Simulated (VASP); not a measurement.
# KAsPb (P1) in VASP: single point with PBE

Aim: the single point of KAsPb with PBE.

Everything below comes from runs of VASP 6.6.1. Logs are shortened: lines on timing, memory, paths and dates and some standing lists are left out, and cuts for length are marked.

### 1 Starting point

The typed cell holds 6 atoms: a = 4.597 Å, b = 4.607 Å, c = 10.208 Å, α = 89.80°, β = 89.64°, γ = 60.29°.

The cell was built by a generator and needn't be a form met in nature.

### 2 Single point, PBE, collinear spin, typed start

File INCAR:

```
PREC = Accurate
ENCUT = 520
EDIFF = 1E-7
ISMEAR = -1
SIGMA = 0.0236
LREAL = F
LASPH = T
NELM = 150
ALGO = Normal
ISIF = 2
LWAVE = F
LCHARG = F
ISPIN = 2
MAGMOM = 0.1667 0.1667 0.1667 0.1667 0.1667 0.1667
LORBIT = 11
GGA = PE
NELECT = 55.0
NBANDS = 41
```

File KPOINTS:

```
Automatic mesh
0
Gamma
  5 5 2
```

File POSCAR:

```
KAsPb
1.0
    2.3061820000      3.9767910000      0.0143860000
   -2.3157220000      3.9822990000      0.0081050000
    0.0139060000      0.0287500000     10.2074610000
As Pb K
2 2 2
Direct
    0.2885140000      0.4161000000      0.2366400000
    0.6585790000      0.6749400000      0.7569950000
    0.3441950000      0.3546850000      0.7648390000
    0.6771670000      0.6386030000      0.2370090000
    0.0427960000      0.9556380000      0.0104740000
    0.9917250000      0.9934010000      0.5003800000
```

Potentials or basis: VASP PAW PBE potentials, release 64 (As, Pb_d, K_sv).

Started as:

```bash
$ cat potpaw_PBE.64/As/POTCAR potpaw_PBE.64/Pb_d/POTCAR potpaw_PBE.64/K_sv/POTCAR > POTCAR
$ mpirun -np 1 vasp_std > vasp.out
```

OUTCAR:

```text
PREC = Accurate
   ENCUT = 520
   EDIFF = 1E-7
   ISMEAR = -1
   LREAL = F
   LASPH = T
   NELM = 150
   ISIF = 2
   ISPIN = 2
   LORBIT = 11
   GGA = PE
   NELECT = 55.0

 ion  position               nearest neighbor table
   1  0.289  0.416  0.237-   4 2.46   4 2.47   4 3.11   5 3.16
   2  0.659  0.675  0.757-   3 2.53   3 2.72   3 2.74
   3  0.344  0.355  0.765-   2 2.53   2 2.72   2 2.74   5 3.47   6 3.72   6 3.73   5 3.75   5 3.77
                             6 3.93
   4  0.677  0.639  0.237-   1 2.46   1 2.47   1 3.11   5 3.44   5 3.56   5 3.58   6 3.73   6 3.80
                             6 3.83
   5  0.043  0.956  0.010-   1 3.16   4 3.44   3 3.47   4 3.56   4 3.58   3 3.75   3 3.77
   6  0.992  0.993  0.500-   3 3.72   4 3.73   3 3.73   4 3.80   4 3.83   3 3.93

  Warning from LATTYP: Got some problem with cell dimensions!
  Tried to take original basis but could not verify dimensions!
  LATTYP: Found a triclinic cell.
 ALAT       =     4.5971239957
 B/A-ratio  =     1.0053919699
 C/A-ratio  =     2.2204123643
 COS(alpha) =     0.0027179263
 COS(beta)  =     0.0062492452
 COS(gamma) =     0.5006300863

  Lattice vectors:

 A1 = (  -2.3061820000,  -3.9767910000,  -0.0143860000)
 A2 = (  -4.6219040000,   0.0055080000,  -0.0062810000)
 A3 = (  -0.0139060000,  -0.0287500000, -10.2074610000)

Analysis of symmetry for initial positions (statically):
=====================================================================
 Subroutine PRICEL returns:
 Original cell was already a primitive cell.

 Routine SETGRP: Setting up the symmetry group for a
 triclinic supercell.

 Subroutine GETGRP returns: Found  1 space group operations
 (whereof  1 operations were pure point group operations)
 out of a pool of  2 trial point group operations.

The static configuration has the point symmetry C_1 .

Analysis of symmetry for dynamics (positions and initial velocities):
=====================================================================
 Subroutine PRICEL returns:
 Original cell was already a primitive cell.

 Routine SETGRP: Setting up the symmetry group for a
 triclinic supercell.

 Subroutine GETGRP returns: Found  1 space group operations
 (whereof  1 operations were pure point group operations)
 out of a pool of  2 trial point group operations.

The dynamic configuration has the point symmetry C_1 .

Analysis of structural, dynamic, and magnetic symmetry:
=====================================================================
 Subroutine PRICEL returns:
 Original cell was already a primitive cell.

 Routine SETGRP: Setting up the symmetry group for a
 triclinic supercell.

 Subroutine GETGRP returns: Found  1 space group operations
 (whereof  1 operations were pure point group operations)
 out of a pool of  2 trial point group operations.

The overall configuration has the point symmetry C_1 .

 Subroutine INISYM returns: Found  1 space group operations
 (whereof  1 operations are pure point group operations),
 and found     1 'primitive' translations

----------------------------------------------------------------------------------------

                                     Primitive cell

  volume of cell :     187.7445

  direct lattice vectors                    reciprocal lattice vectors
     2.306182000  3.976791000  0.014386000     0.216511974  0.125903858 -0.000649579
    -2.315722000  3.982299000  0.008105000    -0.216211548  0.125383512 -0.000058598
     0.013906000  0.028750000 10.207461000    -0.000133466 -0.000277002  0.097968517

  length of vectors
     4.597123996  4.606662501 10.207510960     0.250458855  0.249936916  0.097969000

  position of ions in fractional coordinates (direct lattice)
     0.288514000  0.416100000  0.236640000
     0.658579000  0.674940000  0.756995000
     0.344195000  0.354685000  0.764839000
     0.677167000  0.638603000  0.237009000
     0.042796000  0.955638000  0.010474000
     0.991725000  0.993401000  0.500380000

  ion indices of the primitive-cell ions
   primitive index   ion index
                 1           1
                 2           2
                 3           3
                 4           4
                 5           5
                 6           6

----------------------------------------------------------------------------------------

 KPOINTS: Automatic mesh

Automatic generation of k-mesh.
 Grid dimensions read from file:
 generate k-points for:    5    5    2

 Generating k-lattice:

  Cartesian coordinates                     Fractional coordinates (reciprocal lattice)
     0.043302395  0.025180772 -0.000129916     0.200000000  0.000000000  0.000000000
    -0.043242310  0.025076702 -0.000011720    -0.000000000  0.200000000 -0.000000000
    -0.000066733 -0.000138501  0.048984259    -0.000000000  0.000000000  0.500000000

  Length of vectors
     0.050091771  0.049987383  0.048984500

  Shift w.r.t. Gamma in fractional coordinates (k-lattice)
     0.000000000  0.000000000  0.000000000

 Subroutine IBZKPT returns following result:
 ===========================================

 Found     26 irreducible k-points:

 Following reciprocal coordinates:
            Coordinates               Weight
  0.000000  0.000000  0.000000      1.000000
  0.200000  0.000000  0.000000      2.000000
  0.400000  0.000000  0.000000      2.000000
 -0.000000  0.200000 -0.000000      2.000000
  0.200000  0.200000  0.000000      2.000000
  0.400000  0.200000 -0.000000      2.000000
[... 16 lines left out ...]
  0.200000  0.400000  0.500000      2.000000
  0.400000  0.400000  0.500000      2.000000
 [... further k-points ...]
   k-points           NKPTS =     26   k-points in BZ     NKDIM =     26   number of bands    NBANDS=     41
   number of dos      NEDOS =    301   number of ions     NIONS =      6
   total plane-waves  NPLWV = 103680
   dimension x,y,z NGX =    36 NGY =   36 NGZ =   80
   dimension x,y,z NGXF=    72 NGYF=   72 NGZF=  160
   ions per type =               2   2   2
   NGX,Y,Z   is equivalent  to a cutoff of  13.02, 12.99, 13.03 a.u.
   NGXF,Y,Z  is equivalent  to a cutoff of  26.04, 25.98, 26.06 a.u.
 SYSTEM =  unknown system
   PREC   = accura    normal or accurate (medium, high low for compatibility)
   ISTART =      0    job   : 0-new  1-cont  2-samecut
   ICHARG =      2    charge: 1-file 2-atom 10-const
   ISPIN  =      2    spin polarized calculation?
   LNONCOLLINEAR =      F non collinear calculations
   LSORBIT =      F    spin-orbit coupling
   LASPH  =      T    aspherical Exc in radial PAW
   ENCUT  =  520.0 eV  38.22 Ry    6.18 a.u.   8.55  8.57 18.98*2*pi/ulx,y,z
   NELM   =    150;   NELMIN=  2; NELMDL= -5     # of ELM steps
   EDIFF  = 0.1E-06   stopping-criterion for ELM
   LREAL  =      F    real-space projection
   EDIFFG = 0.1E-05   stopping-criterion for IOM
   NSW    =      0    number of steps for IOM
   IBRION =     -1    ionic relax: 0-MD 1-quasi-New 2-CG
   NFREE  =      0    steps in history (QN), initial steepest desc. (CG)
   ISIF   =      2    stress and relaxation
   ISYM   =      2    0-nonsym 1-usesym 2-fastsym
   POTIM  = 0.5000    time-step for ionic-motion
   TEBEG  =    0.0;   TEEND  =   0.0 temperature during run
   PSTRESS=    0.0 pullay stress
   NELECT =      55.0000    total number of electrons
   NUPDOWN=      -1.0000    fix difference up-down
   EMIN   =  10.00;   EMAX   =-10.00  energy-range for DOS
   EFERMI =   0.00;   METHOD = LEGACY
   ISMEAR =    -1;   SIGMA  =   0.02  broadening in eV -4-tet -1-fermi 0-gaus
   EFERMI_NEDOS =   21; number of points for ismear=-14 and -15
   IALGO  =     38    algorithm
   IMIX   =      4    mixing-type and parameters
     AMIX     =   0.40;   BMIX     =  1.00
     AMIX_MAG =   1.60;   BMIX_MAG =  1.00
  volume/ion in A,a.u.               =      31.29       211.16
  Fermi-wavevector in a.u.,A,eV,Ry     =   1.087276  2.054655 16.084402  1.182170
  Thomas-Fermi vector in A             =   2.223432
   LORBIT       =     11    0 simple, 1 ext, 2 COOP (PROOUT), +10 PAW based schemes
   GGA     = PE    functional components
   LHFCALC =     F    Hartree Fock is set to
   AEXX    =    0.0000 exact exchange contribution
   IVDW    =     0    specifies the selected vdW correction
   LEPSILON=     F    determine dielectric tensor
   LRPA    =     F    only Hartree local field effects (RPA)
 spin polarized calculation
  energy-cutoff  :      520.00
  volume of cell :      187.74
 maximum number of plane-waves:      5083
 NGX is ok and might be reduce to    36
   NGX = 17   NGY = 17   NGZ = 37

 number of electron      55.0000001 magnetization       0.0001491

 Free energy of the ion-electron system (eV)
  ---------------------------------------------------
  ext. energy  EPLUGINS =         0.00000000
  ---------------------------------------------------
  free energy    TOTEN  =       -21.40769588 eV

  energy without entropy =      -21.39927793  energy(sigma->0) =      -21.40348690

 E-fermi :   3.5353     XC(G=0):  -8.4521

 val. band max:        3.5057695621   @ k =   0.4000   0.2000  -0.0000
 cond. band min:       3.5474519567   @ k =  -0.4000   0.2000   0.5000
 fundamental gap:      0.0416823946
 Fermi energy:         3.5352653485

 spin component 1

 k-point     1 :       0.0000    0.0000    0.0000
  band No.  band energies     occupation
      1     -27.0657      1.00000
      2     -26.8834      1.00000
      3     -13.9234      1.00000
      4     -13.6958      1.00000
      5     -13.6833      1.00000
      6     -13.5917      1.00000
[... 31 lines left out ...]
     38       8.6651      0.00000
     39       9.0320      0.00000

 k-point     2 :       0.2000    0.0000    0.0000
  band No.  band energies     occupation
      1     -27.0645      1.00000
      2     -26.8820      1.00000
      3     -13.8738      1.00000
      4     -13.6953      1.00000
      5     -13.6890      1.00000
      6     -13.5898      1.00000
[... 913 lines left out ...]
     38       9.3022      0.00000
     39       9.6580      0.00000

 k-point    24 :       0.4000    0.4000    0.5000
  band No.  band energies     occupation
      1     -27.0624      1.00000
      2     -26.8797      1.00000
      3     -13.7854      1.00000
      4     -13.7078      1.00000
      5     -13.6767      1.00000
      6     -13.5829      1.00000
[... 31 lines left out ...]
     38       9.0017      0.00000
     39       9.5186      0.00000

 [... further k-points ...]

 spin component 2

 k-point     1 :       0.0000    0.0000    0.0000
  band No.  band energies     occupation
      1     -27.0657      1.00000
      2     -26.8834      1.00000
      3     -13.9234      1.00000
      4     -13.6958      1.00000
      5     -13.6833      1.00000
      6     -13.5917      1.00000
[... 31 lines left out ...]
     38       8.6651      0.00000
     39       9.0321      0.00000

 k-point     2 :       0.2000    0.0000    0.0000
  band No.  band energies     occupation
      1     -27.0645      1.00000
      2     -26.8820      1.00000
      3     -13.8738      1.00000
      4     -13.6953      1.00000
      5     -13.6890      1.00000
      6     -13.5898      1.00000
[... 913 lines left out ...]
     38       9.3023      0.00000
     39       9.6580      0.00000

 k-point    24 :       0.4000    0.4000    0.5000
  band No.  band energies     occupation
      1     -27.0624      1.00000
      2     -26.8797      1.00000
      3     -13.7854      1.00000
      4     -13.7078      1.00000
      5     -13.6767      1.00000
      6     -13.5829      1.00000
[... 31 lines left out ...]
     38       9.0017      0.00000
     39       9.5187      0.00000

 [... further k-points ...]

 [bands above 39 left out]

------------------------ aborting loop because EDIFF is reached ----------------------------------------

  FORCE on cell =-STRESS in cart. coord.  units (eV):
  Direction    XX          YY          ZZ          XY          YZ          ZX
  --------------------------------------------------------------------------------------
  -------------------------------------------------------------------------------------
  Total        2.2549209      7.8776412     -2.9645498      2.5319517     -0.2961224      0.3182144
  in kB       19.2430854     67.2263598    -25.2989297     21.6072163     -2.5270548      2.7155838
  external PRESSURE =      20.3901718 kB  Pullay stress =       0.0000000 kB

 VOLUME and BASIS-vectors are now :
 -----------------------------------------------------------------------------
  energy-cutoff  :      520.00
  volume of cell :      187.74
      direct lattice vectors                 reciprocal lattice vectors
     2.306182000  3.976791000  0.014386000     0.216511974  0.125903858 -0.000649579
    -2.315722000  3.982299000  0.008105000    -0.216211548  0.125383512 -0.000058598
     0.013906000  0.028750000 10.207461000    -0.000133466 -0.000277002  0.097968517

 POSITION                                       TOTAL-FORCE (eV/Angst)
 -----------------------------------------------------------------------------------
     -0.29492      2.81120      2.42302         2.537098     -1.592938      0.351680
     -0.03364      5.32861      7.74194         0.068993      1.378589     -0.243956
     -0.01694      2.80324      7.81489         0.068169     -1.476777      0.096824
      0.08614      5.24287      2.43418        -2.204886      1.451039      0.235541
     -2.11415      3.97613      0.11527        -0.449252      0.164401     -0.398102
     -0.00638      7.91429      5.12993        -0.020122      0.075686     -0.041986
 -----------------------------------------------------------------------------------
    total drift:                               -0.000486     -0.000378     -0.000059

  FREE ENERGIE OF THE ION-ELECTRON SYSTEM (eV)
  ---------------------------------------------------
  free  energy   TOTEN  =       -21.4076958829 eV

  energy  without entropy=      -21.3992779267  energy(sigma->0) =      -21.40348690

 total charge

# of ion       s       p       d       tot
------------------------------------------
    1        1.277   1.468   0.033   2.778
    2        1.280   1.420   0.026   2.727
    3        1.339   0.890   9.824  12.053
    4        1.339   0.946   9.829  12.114
    5        1.962   5.573   0.034   7.570
    6        1.957   5.568   0.022   7.547
--------------------------------------------------
tot          9.156  15.865  19.767  44.788

 magnetization (x)

# of ion       s       p       d       tot
------------------------------------------
    1        0.000   0.000   0.000   0.000
    2        0.000   0.000   0.000   0.000
    3        0.000   0.000  -0.000   0.000
    4        0.000   0.000   0.000   0.000
    5        0.000   0.000   0.000   0.000
    6        0.000   0.000   0.000   0.000
--------------------------------------------------
tot          0.000   0.000   0.000   0.000
```

Wall time 5.5 min (1 thread of Intel Xeon 6975P-C (Granite Rapids), shared host); peak memory 0.57 GiB.

Results:

* Free energy: -21.4077 eV
* Largest force: 3.016 eV/Å
* Band gap on the k mesh: none (metal or under the smearing width)
* Net moment: 0.00 μB per cell
* Valence electrons inside the program's atomic spheres: As 2.78, 2.73; Pb 12.05, 12.11; K 7.57, 7.55

Forces on the atoms (eV/Å):
```
As   2.537 -1.593  0.352
As   0.069  1.379 -0.244
Pb   0.068 -1.477  0.097
Pb  -2.205  1.451  0.236
K   -0.449  0.164 -0.398
K   -0.020  0.076 -0.042
```

Levels at points of the mesh, in eV from the Fermi level:
Spin up:
| k point | band 25 | band 26 | band 27 | band 28 | band 29 | band 30 | band 31 | band 32 |
| --- | --- | --- | --- | --- | --- | --- | --- | --- |
| (0.00, 0.00, 0.00) | -2.50 | -2.43 | -1.80 | -0.86 | 1.01 | 1.64 | 1.80 | 2.69 |
| (0.00, 0.00, 0.50) | -3.01 | -2.50 | -1.80 | -0.86 | 1.02 | 1.75 | 2.29 | 2.53 |
Spin down:
| k point | band 26 | band 27 | band 28 | band 29 | band 30 | band 31 |
| --- | --- | --- | --- | --- | --- | --- |
| (0.00, 0.00, 0.00) | -2.43 | -1.80 | -0.86 | 1.01 | 1.64 | 1.80 |
| (0.00, 0.00, 0.50) | -2.50 | -1.80 | -0.86 | 1.02 | 1.75 | 2.29 |

Caveat: the cell carries a net charge on a neutralising background, which shifts energy and pressure; the cell is charged against a uniform background, so pressure and absolute levels hang on convention; forces of over 1 eV/Å show positions far from the minimum, so gaps and moduli don't describe the material at rest. The run has no spin-orbit coupling, so splittings on Pb are missing.
